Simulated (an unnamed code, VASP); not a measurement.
**B32H50N32O25: VASP beside the unnamed code**

One calculation is typed for both programs; each brings its own data sets and cutoff. How far apart do they land? The cell is taken from a series of runs on this material, whose earlier steps may have relaxed, scaled, displaced or heated it; both programs get it as it stands.

Main program and level: unnamed code; plane waves, with VASP 6.6.1 beside it; single point at PBE with D3(BJ).

### 1. The starting structure

The cell holds 139 atoms: 32 B, 32 N, 25 O and 50 H. Cell: a = 10.000 Å, b = 8.660 Å, c = 15.412 Å, α = 90.0°, β = 90.0°, γ = 90.0°. It derives from BN (2 layer(s) of h-BN, 4 x 2 rectangular cells, a = 2.5 A). The structure's axis is c.

### 2. VASP: single point, PBE with D3(BJ)

With cell and atoms fixed, the geometry can't cause a difference; cores, projectors, grids and the points listed under the comparison can.

Lines of VASP's logs that name or quote its potential files are left out.

File INCAR:

```
SYSTEM = B32H50N32O25
PREC = Accurate
ENCUT = 520
EDIFF = 1E-05
NELM = 100
ISMEAR = 0
SIGMA = 0.05
LREAL = Auto
ALGO = Fast
GGA = PE
IVDW = 12
LORBIT = 11
LWAVE = .FALSE.
LCHARG = .FALSE.
ISIF = 2
```

File POSCAR:

```
B32H50N32O25
1.0
   10.0000000000      0.0000000000      0.0000000000
    0.0000000000      8.6602500000      0.0000000000
    0.0000000000      0.0000000000     15.4115900000
B N O H
32 32 25 50
Direct
    0.0000000000      0.0000000000      0.0000000000
    0.1250000000      0.2500000000      0.0000000000
    0.0000000000      0.5000000000      0.0000000000
    0.1250000000      0.7500000000      0.0000000000
    0.2500000000      0.0000000000      0.0000000000
    0.3750000000      0.2500000000      0.0000000000
    0.2500000000      0.5000000000      0.0000000000
    0.3750000000      0.7500000000      0.0000000000
    0.5000000000      0.0000000000      0.0000000000
    0.6250000000      0.2500000000      0.0000000000
    0.5000000000      0.5000000000      0.0000000000
    0.6250000000      0.7500000000      0.0000000000
    0.7500000000      0.0000000000      0.0000000000
    0.8750000000      0.2500000000      0.0000000000
    0.7500000000      0.5000000000      0.0000000000
    0.8750000000      0.7500000000      0.0000000000
    0.0000000000      0.1666700000      0.2173700000
    0.1250000000      0.4166600000      0.2173700000
    0.0000000000      0.6666700000      0.2173700000
    0.1250000000      0.9166700000      0.2173700000
    0.2500000000      0.1666700000      0.2173700000
    0.3750000000      0.4166600000      0.2173700000
    0.2500000000      0.6666700000      0.2173700000
    0.3750000000      0.9166700000      0.2173700000
    0.5000000000      0.1666700000      0.2173700000
    0.6250000000      0.4166600000      0.2173700000
    0.5000000000      0.6666700000      0.2173700000
    0.6250000000      0.9166700000      0.2173700000
    0.7500000000      0.1666700000      0.2173700000
    0.8750000000      0.4166600000      0.2173700000
[... 103 atom lines left out ...]
    0.2694000000      0.6259300000      0.4656300000
    0.3435300000      0.7088800000      0.3835300000
    0.0684600000      0.3212900000      0.4141200000
    0.1527600000      0.2290000000      0.4885900000
    0.2747800000      0.6641600000      0.7760000000
    0.4205500000      0.5797800000      0.7703100000
```

File KPOINTS:

```
Automatic mesh
0
Gamma
1 1 1
0 0 0
```

The projector-augmented-wave data sets are B, N, O and H (PBE family, release 64).

The run is started by

```sh
$ export OMP_NUM_THREADS=5
$ mpirun -np 1 vasp_gam
```

Numbers of over 12 decimals in the logs are rounded to 6 here.

Output:

```text
[banner, memory and clock lines left out]
running    1 mpi-ranks, on    1 nodes
[...]
Offloading initialized ...    1 GPUs detected
[...]
LDA part: xc-table for (Slater+PW92), standard interpolation
 POSCAR, INCAR and KPOINTS ok, starting setup
[...]
entering main loop
       N       E                     dE             d eps       ncg     rms          rms(c)
DAV:   1     0.411206030136E+04    0.41121E+04   -0.25838E+05   596   0.148E+03
DAV:   2    -0.596737812047E+03   -0.47088E+04   -0.45322E+04   766   0.368E+02
DAV:   3    -0.101056798596E+04   -0.41383E+03   -0.41024E+03   712   0.118E+02
DAV:   4    -0.102054025931E+04   -0.99723E+01   -0.99405E+01   696   0.198E+01
[...]
RMM:  15    -0.925424483438E+03   -0.19939E-04   -0.90639E-04   743   0.442E-02    0.260E-02
RMM:  16    -0.925424486829E+03   -0.33919E-05   -0.16038E-04   674   0.185E-02    0.133E-02
RMM:  17    -0.925424487654E+03   -0.82467E-06   -0.51824E-05   605   0.117E-02
   1 F= -.93614361E+03 E0= -.93614361E+03  d E =-.351496E-12
```

OUTCAR, selected parts (step 2):

```text
  FREE ENERGIE OF THE ION-ELECTRON SYSTEM (eV)
  ---------------------------------------------------
  free  energy   TOTEN  =      -936.1436121640 eV

  energy  without entropy=     -936.1436121640  energy(sigma->0) =     -936.14361216
```

The run ends at a pressure of -0.54 GPa, with forces up to 1.6 eV/Å.

### 3. The unnamed code: single point, PBE with D3(BJ)

The unnamed code runs on its default PAW (the set named soft_2) files.

The same cell, functional, mesh and smearing now go to the unnamed code, which takes its cutoff from its data sets.

File input.yaml:

```yaml
crystal:
  lattice:
    - [10.0, 0.0, 0.0]
    - [0.0, 8.66025, 0.0]
    - [0.0, 0.0, 15.41159]
  atoms:
    - { symbol: B, position: [0.0, 0.0, 0.0] }
    - { symbol: "N", position: [0.125, 0.08333, 0.0] }
    - { symbol: B, position: [0.125, 0.25, 0.0] }
    - { symbol: "N", position: [0.0, 0.33334, 0.0] }
    - { symbol: B, position: [0.0, 0.5, 0.0] }
    - { symbol: "N", position: [0.125, 0.58333, 0.0] }
    - { symbol: B, position: [0.125, 0.75, 0.0] }
    - { symbol: "N", position: [0.0, 0.83334, 0.0] }
    - { symbol: B, position: [0.25, 0.0, 0.0] }
    - { symbol: "N", position: [0.375, 0.08333, 0.0] }
    - { symbol: B, position: [0.375, 0.25, 0.0] }
    - { symbol: "N", position: [0.25, 0.33334, 0.0] }
    - { symbol: B, position: [0.25, 0.5, 0.0] }
    - { symbol: "N", position: [0.375, 0.58333, 0.0] }
    - { symbol: B, position: [0.375, 0.75, 0.0] }
    - { symbol: "N", position: [0.25, 0.83334, 0.0] }
    - { symbol: B, position: [0.5, 0.0, 0.0] }
    - { symbol: "N", position: [0.625, 0.08333, 0.0] }
    - { symbol: B, position: [0.625, 0.25, 0.0] }
    - { symbol: "N", position: [0.5, 0.33334, 0.0] }
    - { symbol: B, position: [0.5, 0.5, 0.0] }
    - { symbol: "N", position: [0.625, 0.58333, 0.0] }
    - { symbol: B, position: [0.625, 0.75, 0.0] }
    - { symbol: "N", position: [0.5, 0.83334, 0.0] }
    - { symbol: B, position: [0.75, 0.0, 0.0] }
    - { symbol: "N", position: [0.875, 0.08333, 0.0] }
    - { symbol: B, position: [0.875, 0.25, 0.0] }
    - { symbol: "N", position: [0.75, 0.33334, 0.0] }
    - { symbol: B, position: [0.75, 0.5, 0.0] }
    - { symbol: "N", position: [0.875, 0.58333, 0.0] }
    - { symbol: B, position: [0.875, 0.75, 0.0] }
    - { symbol: "N", position: [0.75, 0.83334, 0.0] }
    - { symbol: B, position: [0.0, 0.16667, 0.21737] }
    - { symbol: "N", position: [0.125, 0.25, 0.21737] }
    - { symbol: B, position: [0.125, 0.41666, 0.21737] }
    - { symbol: "N", position: [0.0, 0.5, 0.21737] }
    - { symbol: B, position: [0.0, 0.66667, 0.21737] }
    - { symbol: "N", position: [0.125, 0.75, 0.21737] }
    - { symbol: B, position: [0.125, 0.91667, 0.21737] }
    - { symbol: "N", position: [0.0, 0.0, 0.21737] }
    - { symbol: B, position: [0.25, 0.16667, 0.21737] }
    - { symbol: "N", position: [0.375, 0.25, 0.21737] }
    - { symbol: B, position: [0.375, 0.41666, 0.21737] }
    - { symbol: "N", position: [0.25, 0.5, 0.21737] }
    - { symbol: B, position: [0.25, 0.66667, 0.21737] }
    - { symbol: "N", position: [0.375, 0.75, 0.21737] }
    - { symbol: B, position: [0.375, 0.91667, 0.21737] }
    - { symbol: "N", position: [0.25, 0.0, 0.21737] }
    - { symbol: B, position: [0.5, 0.16667, 0.21737] }
    - { symbol: "N", position: [0.625, 0.25, 0.21737] }
    - { symbol: B, position: [0.625, 0.41666, 0.21737] }
    - { symbol: "N", position: [0.5, 0.5, 0.21737] }
    - { symbol: B, position: [0.5, 0.66667, 0.21737] }
    - { symbol: "N", position: [0.625, 0.75, 0.21737] }
    - { symbol: B, position: [0.625, 0.91667, 0.21737] }
    - { symbol: "N", position: [0.5, 0.0, 0.21737] }
    - { symbol: B, position: [0.75, 0.16667, 0.21737] }
    - { symbol: "N", position: [0.875, 0.25, 0.21737] }
    - { symbol: B, position: [0.875, 0.41666, 0.21737] }
    - { symbol: "N", position: [0.75, 0.5, 0.21737] }
    - { symbol: B, position: [0.75, 0.66667, 0.21737] }
    - { symbol: "N", position: [0.875, 0.75, 0.21737] }
    - { symbol: B, position: [0.875, 0.91667, 0.21737] }
    - { symbol: "N", position: [0.75, 0.0, 0.21737] }
    - { symbol: O, position: [0.79583, 0.07359, 0.4098] }
    - { symbol: H, position: [0.82329, 0.18382, 0.40232] }
    - { symbol: H, position: [0.69869, 0.0688, 0.42498] }
    - { symbol: O, position: [0.6358, 0.97014, 0.62442] }
    - { symbol: H, position: [0.6529, 0.90748, 0.57106] }
    - { symbol: H, position: [0.64494, 0.08237, 0.61034] }
    - { symbol: O, position: [0.93723, 0.75798, 0.63581] }
    - { symbol: H, position: [0.94283, 0.82941, 0.58496] }
    - { symbol: H, position: [0.88023, 0.80564, 0.6819] }
    - { symbol: O, position: [0.19425, 0.07974, 0.5599] }
    - { symbol: H, position: [0.14989, 0.12735, 0.61154] }
    - { symbol: H, position: [0.23888, 0.98128, 0.57753] }
    - { symbol: O, position: [0.41774, 0.34286, 0.42429] }
    - { symbol: H, position: [0.43986, 0.45536, 0.42157] }
    - { symbol: H, position: [0.31868, 0.3297, 0.42917] }
    - { symbol: O, position: [0.85739, 0.40794, 0.43217] }
    - { symbol: H, position: [0.86848, 0.39247, 0.49607] }
    - { symbol: H, position: [0.83618, 0.51877, 0.42023] }
    - { symbol: O, position: [0.50191, 0.05517, 0.45232] }
    - { symbol: H, position: [0.45694, 0.15676, 0.44233] }
    - { symbol: H, position: [0.44555, 0.99041, 0.49167] }
    - { symbol: O, position: [0.8689, 0.8501, 0.80662] }
    - { symbol: H, position: [0.77048, 0.8645, 0.81477] }
    - { symbol: H, position: [0.89931, 0.75799, 0.84041] }
    - { symbol: O, position: [0.10148, 0.99117, 0.77488] }
    - { symbol: H, position: [0.10117, 0.89655, 0.73769] }
    - { symbol: H, position: [0.02692, 0.98483, 0.81797] }
    - { symbol: O, position: [0.65433, 0.28954, 0.60977] }
    - { symbol: H, position: [0.73954, 0.3498, 0.60725] }
    - { symbol: H, position: [0.58642, 0.33868, 0.57097] }
    - { symbol: O, position: [0.09366, 0.60293, 0.75827] }
    - { symbol: H, position: [0.01043, 0.55419, 0.7816] }
    - { symbol: H, position: [0.07431, 0.65067, 0.70054] }
    - { symbol: O, position: [0.83574, 0.47153, 0.80736] }
    - { symbol: H, position: [0.73799, 0.47697, 0.82071] }
    - { symbol: H, position: [0.86543, 0.36128, 0.80797] }
    - { symbol: O, position: [0.11206, 0.28401, 0.69528] }
    - { symbol: H, position: [0.1424, 0.35764, 0.74122] }
    - { symbol: H, position: [0.10623, 0.17761, 0.72021] }
    - { symbol: O, position: [0.13172, 0.59132, 0.52374] }
    - { symbol: H, position: [0.10981, 0.48007, 0.51372] }
    - { symbol: H, position: [0.06435, 0.65757, 0.49352] }
    - { symbol: O, position: [0.98091, 0.88125, 0.48708] }
    - { symbol: H, position: [0.0527, 0.95836, 0.49983] }
    - { symbol: H, position: [0.90937, 0.93108, 0.45143] }
    - { symbol: O, position: [0.6007, 0.87663, 0.79606] }
    - { symbol: H, position: [0.5209, 0.80776, 0.80166] }
    - { symbol: H, position: [0.60604, 0.91729, 0.73542] }
    - { symbol: O, position: [0.80195, 0.14648, 0.78056] }
    - { symbol: H, position: [0.84414, 0.04244, 0.78706] }
    - { symbol: H, position: [0.72567, 0.13968, 0.73877] }
    - { symbol: O, position: [0.51027, 0.42214, 0.77079] }
    - { symbol: H, position: [0.46688, 0.31913, 0.77894] }
    - { symbol: H, position: [0.57802, 0.41532, 0.72322] }
    - { symbol: O, position: [0.61923, 0.60403, 0.49026] }
    - { symbol: H, position: [0.52562, 0.64435, 0.48759] }
    - { symbol: H, position: [0.63842, 0.54203, 0.43696] }
    - { symbol: O, position: [0.89734, 0.41797, 0.59985] }
    - { symbol: H, position: [0.89072, 0.52901, 0.61713] }
    - { symbol: H, position: [0.96615, 0.36535, 0.63649] }
    - { symbol: O, position: [0.38975, 0.12324, 0.77309] }
    - { symbol: H, position: [0.46486, 0.05023, 0.78542] }
    - { symbol: H, position: [0.30339, 0.06505, 0.77199] }
    - { symbol: O, position: [0.27146, 0.81402, 0.62955] }
    - { symbol: H, position: [0.33198, 0.78279, 0.67813] }
    - { symbol: H, position: [0.22538, 0.72061, 0.60587] }
    - { symbol: O, position: [0.35711, 0.64249, 0.43588] }
    - { symbol: H, position: [0.2694, 0.62593, 0.46563] }
    - { symbol: H, position: [0.34353, 0.70888, 0.38353] }
    - { symbol: O, position: [0.15223, 0.32125, 0.44956] }
    - { symbol: H, position: [0.06846, 0.32129, 0.41412] }
    - { symbol: H, position: [0.15276, 0.229, 0.48859] }
    - { symbol: O, position: [0.37352, 0.67977, 0.78135] }
    - { symbol: H, position: [0.27478, 0.66416, 0.776] }
    - { symbol: H, position: [0.42055, 0.57978, 0.77031] }
kpoints:
  mp_grid: { grid: [1, 1, 1] }
hamiltonian:
  xc: pbe
  dispersion: d3bj
scf:
  occupations: { method: gaussian, width: 0.05 }
output:
  forces: true
  stress: true
  populations: true
  dos:
    method: { smearing: { sigma: 0.1 } }
    de: 0.1
    projected:
      site_lists:
        B: [B]
        H: [H]
        "N": ["N"]
        O: [O]
        solid: [0, 1, 2, 3, 4, 5, 6, 7, 8, 9, 10, 11, 12, 13, 14, 15, 16, 17, 18, 19, 20, 21, 22, 23, 24, 25, 26, 27, 28, 29, 30, 31, 32, 33, 34, 35, 36, 37, 38, 39, 40, 41, 42, 43, 44, 45, 46, 47, 48, 49, 50, 51, 52, 53, 54, 55, 56, 57, 58, 59, 60, 61, 62, 63]
        liquid: [64, 65, 66, 67, 68, 69, 70, 71, 72, 73, 74, 75, 76, 77, 78, 79, 80, 81, 82, 83, 84, 85, 86, 87, 88, 89, 90, 91, 92, 93, 94, 95, 96, 97, 98, 99, 100, 101, 102, 103, 104, 105, 106, 107, 108, 109, 110, 111, 112, 113, 114, 115, 116, 117, 118, 119, 120, 121, 122, 123, 124, 125, 126, 127, 128, 129, 130, 131, 132, 133, 134, 135, 136, 137, 138]
  eigenvalues: true
  write_density: true
  write_potential: true
  volumetric_format: npy
```

The run is started by

```sh
$ dft run input.yaml --threads 8 --pin off --max-ram 15872MiB --backend cpu --events-out ev --progress --plain --runs-dir out
```

Output:

```text
Engine: dft, x86_64-unknown-linux-gnu
Pseudopotentials: kind: paw
Pseudopotential: B, paw, valence charge 3, recommended cutoff 420 eV (normal), B.paw
Pseudopotential: N, paw, valence charge 5, recommended cutoff 420 eV (normal), N.paw
Pseudopotential: O, paw, valence charge 6, recommended cutoff 420 eV (normal), O.paw
Pseudopotential: H, paw, valence charge 1, recommended cutoff 420 eV (normal), H.paw
Functional definition: PBE
  parameter kappa = 0.804
  parameter beta = 0.066725
  exchange = pbe_x(kappa = kappa, mu = beta*pi^2/3)
  correlation = pbe_c(beta = beta)
Crystal: 139 atoms, lattice volume = 1334.682 Å³
Basis set: ecut = 420 eV, 26135 PW (Γ), exchange–correlation on 144×120×216 points (8 copies of the dense FFT grid, shifted against one another)
Bands: 367, of which v1, the nominal top of the filled ones, is band 228 counted from 1 (227 counted from 0)
Symmetry: 1 space group operations
Space group: P1 (ITA 1), of the structure as read, at distance tolerance 1.1e-4 Å
k-points: 1
Non-local potential: B, projectors of the file, l = 0: 2, l = 1: 2, l = 2: 1
Non-local potential: N, projectors of the file, l = 0: 2, l = 1: 2, l = 2: 1
Non-local potential: O, projectors of the file, l = 0: 2, l = 1: 2, l = 2: 1
Non-local potential: H, projectors of the file, l = 0: 2, l = 1: 1
PAW form: soft (Blöchl's): semilocal exchange-correlation on the pseudo side does not see the compensation charge
PAW one-centre angular grid: B, 110 points (default); XC on 64 Gauss nodes
PAW one-centre angular grid: N, 110 points (default); XC on 64 Gauss nodes
PAW one-centre angular grid: O, 110 points (default); XC on 64 Gauss nodes
PAW one-centre angular grid: H, 110 points (default); XC on 64 Gauss nodes
Initial density: superposition of atomic densities (neutral atoms: chi_scale 0, normalization atom), corrected by the library's trained network
Initial wavefunctions: pseudopotential atomic-orbital guess
Functional: x = pbe(κ = 0.804, μ = 0.219515), c = pbe(β = 0.066725)
SCF iter   1: F=—  HF=-32355.183821 eV  |F-HF|=—  |Δ(HF+E_count)|=         —  Δρ=2.78e-3  dr2=1.27e-1  ethr=1.77e-3  ⟨swp⟩=6.0  Hψ=1651  notcnv=0  defer=86
preconditioner: auto → Resta (q_TF=auto, 2.281 Å⁻¹)  ε∞=2.7  [insulator: Δε(μ)=3.438 eV  Ē_g=16.674 eV  σ=0.050 eV  W_gap=1.00  n_scr=278 (ndim 8)  ℏωp=21.7 eV  f_vac=0.183  D(μ)=0.00/eV (n_scr^D=0)  ε∞_Penn≈2.7]
SCF iter   2: F=—  HF=-32355.155164 eV  |F-HF|=—  |Δ(HF+E_count)|=   2.87e-2  Δρ=1.27e-3  dr2=2.47e-2  ethr=2.79e-5  ⟨swp⟩=2.0  Hψ=656  notcnv=0  defer=130
SCF iter   3: F=—  HF=-32355.148447 eV  |F-HF|=—  |Δ(HF+E_count)|=   6.72e-3  Δρ=4.87e-4  dr2=5.06e-3  ethr=5.42e-6  ⟨swp⟩=2.0  Hψ=466  notcnv=0  defer=130
SCF iter   4: F=—  HF=-32355.147767 eV  |F-HF|=—  |Δ(HF+E_count)|=   6.81e-4  Δρ=1.77e-4  dr2=6.09e-4  ethr=1.11e-6  ⟨swp⟩=2.0  Hψ=460  notcnv=0  defer=130
SCF iter   5: F=—  HF=-32355.147691 eV  |F-HF|=—  |Δ(HF+E_count)|=   7.55e-5  Δρ=8.73e-5  dr2=9.78e-5  ethr=1.33e-7  ⟨swp⟩=2.0  Hψ=465  notcnv=0  defer=130
SCF iter   6: F=—  HF=-32355.149491 eV  |F-HF|=—  |Δ(HF+E_count)|=   1.80e-3  Δρ=3.62e-5  dr2=1.43e-5  ethr=2.14e-8  ⟨swp⟩=2.0  Hψ=591  notcnv=0  defer=130
SCF iter   7: F=—  HF=-32355.149491 eV  |F-HF|=—  |Δ(HF+E_count)|=   1.17e-7  Δρ=1.02e-5  dr2=1.35e-6  ethr=3.14e-9  ⟨swp⟩=2.0  Hψ=461  notcnv=0  defer=130
SCF iter   8: F=—  HF=-32355.149491 eV  |F-HF|=—  |Δ(HF+E_count)|=   5.78e-7  Δρ=5.41e-6  dr2=3.08e-7  ethr=2.97e-10  ⟨swp⟩=3.0  Hψ=474  notcnv=0  defer=130
SCF iter   9: F=-32355.149491 eV  HF=-32355.149491 eV  |F-HF|=1.12e-8  |Δ(HF+E_count)|=   2.08e-8  Δρ=1.22e-6  dr2=1.77e-8  ethr=2.19e-11  ⟨swp⟩=27.0  Hψ=3731  notcnv=0
SCF 1 converged in 9 iterations: F = -32355.149491 eV  dr2 = 1.77e-8
  greatest PAW one-centre occupation: 0.865 electrons in one spin orbital (limit 2), on the O atom at site 133 (counted from 0), in its partial waves of l = 0
[...]
atom 108  H     -0.62721578    -0.24694549    -0.25897868
  atom 109  H      0.38869625     0.40839592     0.30986272
  atom 110  O     -0.45644037     0.32918974    -0.12519795
  atom 111  H      0.48240048     0.32953219    -0.35931514
  atom 112  H     -0.20746523    -0.76888709     0.06509682
  atom 113  O     -0.39176006    -0.20010637    -0.51128210
  atom 114  H     -0.68104428     1.06430940    -0.35965136
  atom 115  H      1.25909111    -0.10462497     0.78939749
  atom 116  O      0.75160021    -0.16710568    -0.29961323
  atom 117  H      0.29983346     0.39072585    -0.46247196
  atom 118  H     -0.98213280    -0.55088138     0.51163029
  atom 119  O      0.11894272    -0.24374534    -0.45944681
  atom 120  H      0.64970134    -0.51246879    -0.56944347
  atom 121  H     -0.69752631     0.76404838     1.05901795
  atom 122  O     -0.03645898     0.32615943     0.53276220
  atom 123  H      0.41421608    -0.52608208    -0.09667289
  atom 124  H     -0.19496815     0.38634774    -0.01593978
  atom 125  O      0.02637229    -0.56740078     0.08225537
  atom 126  H     -1.05117432     0.29404703     0.01232039
  atom 127  H      1.07265937     0.37715076     0.25454777
  atom 128  O     -0.18726109    -0.50766669     0.02178786
  atom 129  H     -0.31559046    -0.18106138    -0.48710200
  atom 130  H      0.56451294     0.54451216     0.25210214
  atom 131  O      0.19711200     1.14695833    -1.05013369
  atom 132  H     -0.05859514     0.02626824    -0.11826395
  atom 133  H      0.03789392    -0.71224482     1.08370675
  atom 134  O     -1.11961959    -0.50217661    -0.14133292
  atom 135  H      0.81410593    -0.13573503     0.62422648
  atom 136  H      0.03637622     0.08782097    -0.47692925
  atom 137  O     -0.63217594     0.55028224    -0.38602560
  atom 138  H      0.82513576    -0.30858861     0.47889240
  atom 139  H     -0.30058285    -0.16873830     0.14790921
  max |Σ_I F_I| component: 1.84e-4 eV/Å
--- Stress (GPa, compression-positive) ---
       -0.400086       0.097148      -0.119440
        0.097148      -0.110010       0.157627
       -0.119440       0.157627      -1.210722
  P = ⅓ Tr σ = -0.5736 GPa (-5.736 kbar)
--- Band table (eV) ---
  k-point 0: bands = [... 224 lower, 0.8954, 0.9092, 1.1035, 1.1211, 4.7455, 5.6395, 5.6922, 5.7200, ... 135 higher]
--- Löwdin populations: 139 sites ---
  site symbol       q [e]
     0      B      2.6145
     1      N      5.3476
     2      B      2.5987
     3      N      5.3486
     4      B      2.6009
     5      N      5.3473
     6      B      2.5991
     7      N      5.3482
     8      B      2.5923
     9      N      5.3444
    10      B      2.5890
    11      N      5.3484
    12      B      2.5923
    13      N      5.3441
    14      B      2.5902
    15      N      5.3461
    16      B      2.5916
    17      N      5.3429
    18      B      2.5910
    19      N      5.3457
    20      B      2.5907
    21      N      5.3476
    22      B      2.5990
    23      N      5.3455
[...]
131      H      0.6205
   132      H      0.6037
   133      O      6.6439
   134      H      0.6019
   135      H      0.6108
   136      O      6.7053
   137      H      0.6141
   138      H      0.6161
  spilling = 0.009152 (of n_electrons = 456.000000)
```

Wall time 8.4 s (8 threads of Intel Xeon Platinum 8488C (Sapphire Rapids), shared host); peak memory 1.8 GiB.

Reading the cycles: dr2 is the Hartree energy of the density residual (eV), the measure of convergence; HF is the Harris–Foulkes estimate of the energy, which meets the free energy F at convergence.

(Part 1 of 2 ends here.)

[Lines on the potential files, build, host, timing and source positions are cut from VASP's logs without a mark.]

[Logs are printed without paths, hosts, clocks, repeated set-up lines and the standing remarks that a program may print on its own settings, such as how far it seeks lower states.]

[Hosts, paths, dates, database ids (printed as entryN), source tags and the programs' standing remarks are cut or masked in the printed files.]
